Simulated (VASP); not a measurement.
Output of a VASP run:

OUTCAR:
```
 ion  position               nearest neighbor table
   1  0.250  0.250  0.250-   3 2.85   3 2.85   3 2.85   3 2.85   2 3.29   2 3.29   2 3.29   2 3.29
                             2 3.29   2 3.29
   2  0.750  0.750  0.750-   3 2.85   3 2.85   3 2.85   3 2.85   1 3.29   1 3.29   1 3.29   1 3.29
                             1 3.29   1 3.29
   3  0.000  0.000  0.000-   2 2.85   2 2.85   2 2.85   1 2.85   2 2.85   1 2.85   1 2.85   1 2.85
  LATTYP: Found a face centered cubic cell.
 ALAT       =     6.5863095562
 Subroutine PRICEL returns:
 Original cell was already a primitive cell.
 Subroutine GETGRP returns: Found 48 space group operations
The static configuration has the point symmetry O_h .
The dynamic configuration has the point symmetry O_h .
 Subroutine INISYM returns: Found 48 space group operations
 Subroutine IBZKPT returns following result:
 Found     29 irreducible k-points:

 Following reciprocal coordinates:
            Coordinates               Weight
  0.000000  0.000000  0.000000      1.000000
  0.125000  0.000000  0.000000      8.000000
  0.250000  0.000000  0.000000      8.000000
  0.375000  0.000000  0.000000      8.000000
  0.500000  0.000000  0.000000      4.000000
  0.125000  0.125000  0.000000      6.000000
  0.250000  0.125000  0.000000     24.000000
  0.375000  0.125000  0.000000     24.000000
  0.500000  0.125000  0.000000     24.000000
 -0.375000  0.125000  0.000000     24.000000
 -0.250000  0.125000  0.000000     24.000000
 -0.125000  0.125000  0.000000     12.000000
  0.250000  0.250000  0.000000      6.000000
  0.375000  0.250000  0.000000     24.000000
  0.500000  0.250000  0.000000     24.000000
 -0.375000  0.250000  0.000000     24.000000
 -0.250000  0.250000  0.000000     12.000000
  0.375000  0.375000  0.000000      6.000000
  0.500000  0.375000  0.000000     24.000000
 -0.375000  0.375000  0.000000     12.000000
  0.500000  0.500000  0.000000      3.000000
  0.375000  0.250000  0.125000     24.000000
  0.500000  0.250000  0.125000     48.000000
 -0.375000  0.250000  0.125000     24.000000
  0.500000  0.375000  0.125000     24.000000
 -0.375000  0.375000  0.125000     48.000000
 -0.250000  0.375000  0.125000     24.000000
 -0.375000  0.500000  0.125000     12.000000
 -0.250000  0.500000  0.250000      6.000000
   k-points           NKPTS =     29   k-points in BZ     NKDIM =     29   number of bands    NBANDS=     13
   number of dos      NEDOS =    301   number of ions     NIONS =      3
   total plane-waves  NPLWV =  46656
   dimension x,y,z NGX =    36 NGY =   36 NGZ =   36
   dimension x,y,z NGXF=    72 NGYF=   72 NGZF=   72
   ions per type =               2   1
   PREC   = accura    normal or accurate (medium, high low for compatibility)
   ISTART =      0    job   : 0-new  1-cont  2-samecut
   ICHARG =      2    charge: 1-file 2-atom 10-const
   ISPIN  =      1    spin polarized calculation?
   LNONCOLLINEAR =      F non collinear calculations
   LSORBIT =      F    spin-orbit coupling
   INIWAV =      1    electr: 0-lowe 1-rand  2-diag
   ENCUT  =  500.0 eV  36.75 Ry    6.06 a.u.   8.49  8.49  8.49*2*pi/ulx,y,z
   NELM   =    100;   NELMIN=  2; NELMDL= -5     # of ELM steps
   EDIFF  = 0.1E-05   stopping-criterion for ELM
   LREAL  =      F    real-space projection
   NLSPLINE    = F    spline interpolate recip. space projectors
   LMAXMIX     =    4 max onsite mixed and CHGCAR
   VOSKOWN=      0    Vosko Wilk Nusair interpolation
   EDIFFG = -.2E-01   stopping-criterion for IOM
   NSW    =     40    number of steps for IOM
   NBLOCK =      1;   KBLOCK =     40    inner block; outer block
   IBRION =      2    ionic relax: 0-MD 1-quasi-New 2-CG
   NFREE  =      1    steps in history (QN), initial steepest desc. (CG)
   ISIF   =      3    stress and relaxation
   ISYM   =      2    0-nonsym 1-usesym 2-fastsym
   TEIN   =    0.0    initial temperature
   TEBEG  =    0.0;   TEEND  =   0.0 temperature during run
   SMASS  =  -3.00    Nose mass-parameter (am)
   PSTRESS=   50.0 pullay stress
   NELECT =      18.0000    total number of electrons
...
```

**OSZICAR**
```
       N       E                     dE             d eps       ncg     rms          rms(c)
DAV:   1     0.874049212221E+02    0.87405E+02   -0.84315E+03   759   0.142E+03
DAV:   2    -0.759378992651E+00   -0.88164E+02   -0.85937E+02   759   0.310E+02
DAV:   3    -0.743442688810E+01   -0.66750E+01   -0.64607E+01   969   0.827E+01
DAV:   4    -0.760024282768E+01   -0.16582E+00   -0.16578E+00   910   0.143E+01
DAV:   5    -0.760653475669E+01   -0.62919E-02   -0.62918E-02  1012   0.260E+00    0.344E+00
DAV:   6    -0.738374237924E+01    0.22279E+00   -0.23277E-01   899   0.222E+00    0.197E+00
DAV:   7    -0.731862581601E+01    0.65117E-01   -0.21260E-01   884   0.326E+00    0.456E-01
DAV:   8    -0.731988308455E+01   -0.12573E-02   -0.13255E-02   899   0.155E+00    0.170E-01
DAV:   9    -0.732013258381E+01   -0.24950E-03   -0.92484E-04   914   0.404E-01    0.297E-02
DAV:  10    -0.732013445727E+01   -0.18735E-05   -0.90122E-05   863   0.608E-02    0.962E-03
DAV:  11    -0.732014245510E+01   -0.79978E-05   -0.23141E-05   784   0.460E-02    0.602E-03
DAV:  12    -0.732014249559E+01   -0.40482E-07   -0.48088E-07   690   0.104E-02
   1 F= -.50910615E+01 E0= -.50911974E+01  d E =-.509106E+01
```

File OUTCAR:
```
------------------------ aborting loop because EDIFF is reached ----------------------------------------
  FORCE on cell =-STRESS in cart. coord.  units (eV):
  Direction    XX          YY          ZZ          XY          YZ          ZX
  --------------------------------------------------------------------------------------
  Total        2.2667713      2.2667713      2.2667713      0.0000000     -0.0000000      0.0000000
  in kB       50.8454221     50.8454221     50.8454221      0.0000000     -0.0000000      0.0000000
  external PRESSURE =       0.8454221 kB  Pullay stress =      50.0000000 kB
  volume of cell :       71.43
      direct lattice vectors                 reciprocal lattice vectors
     0.000000000  3.293154778  3.293154778    -0.151830094  0.151830094  0.151830094
     3.293154778  0.000000000  3.293154778     0.151830094 -0.151830094  0.151830094
     3.293154778  3.293154778  0.000000000     0.151830094  0.151830094 -0.151830094
  FREE ENERGIE OF THE ION-ELECTRON SYSTEM (eV)
  ---------------------------------------------------
  free  energy   TOTEN  =        -7.3201424956 eV

  energy  without entropy=       -7.3205500844  energy(sigma->0) =       -7.32027836
  enthalpy is  TOTEN    =        -5.0910615134 eV   P V=        2.2290809822

 reached required accuracy - stopping structural energy minimisation
```
(Selected blocks of OUTCAR.)

**POSCAR**
```
Mg2Sn
1
   -0.0000000000     3.2931547781     3.2931547781
    3.2931547781     0.0000000000     3.2931547781
    3.2931547781     3.2931547781     0.0000000000
Mg Sn
2 1
Direct
  0.2500000000   0.2500000000   0.2500000000
  0.7500000000   0.7500000000   0.7500000000
  0.0000000000   0.0000000000   0.0000000000
```

**Question.** Write an INCAR and KPOINTS that could have produced this output.

**Answer.** Several could match; the one computed here: the input of the run itself, PBE GGA, plane waves, VASP's PBE PAW potentials (set 64).

**KPOINTS**
```
Automatic mesh
0
Gamma
8 8 8
0 0 0
```

INCAR:
```
! general
SYSTEM   =  Mg2Sn
PREC     =  Accurate
ENCUT    =  500
LREAL    =  F
LASPH    =  T

! electronic loop
EDIFF    =  1E-6   ! SCF stop (eV)
NELM     =  100   ! most electronic steps
ALGO     =  Normal   ! blocked Davidson
LMAXMIX  =  4

! smearing
ISMEAR   =  1   ! Methfessel-Paxton
SIGMA    =  0.1

! functional
GGA      =  PE   ! PBE

! ions
IBRION   =  2   ! conjugate gradients
NSW      =  40
ISIF     =  3   ! ions, shape and volume
EDIFFG   =  -0.02   ! ionic stop
PSTRESS  =  50   ! kbar

! output
LWAVE    =  F
LCHARG   =  F
```

POTCAR, in this order: Mg Sn_d (PBE.64 set). Program: vasp_std.

The compound is Mg2Sn in the antifluorite structure. It was relaxed first under an external pressure of 5 GPa.
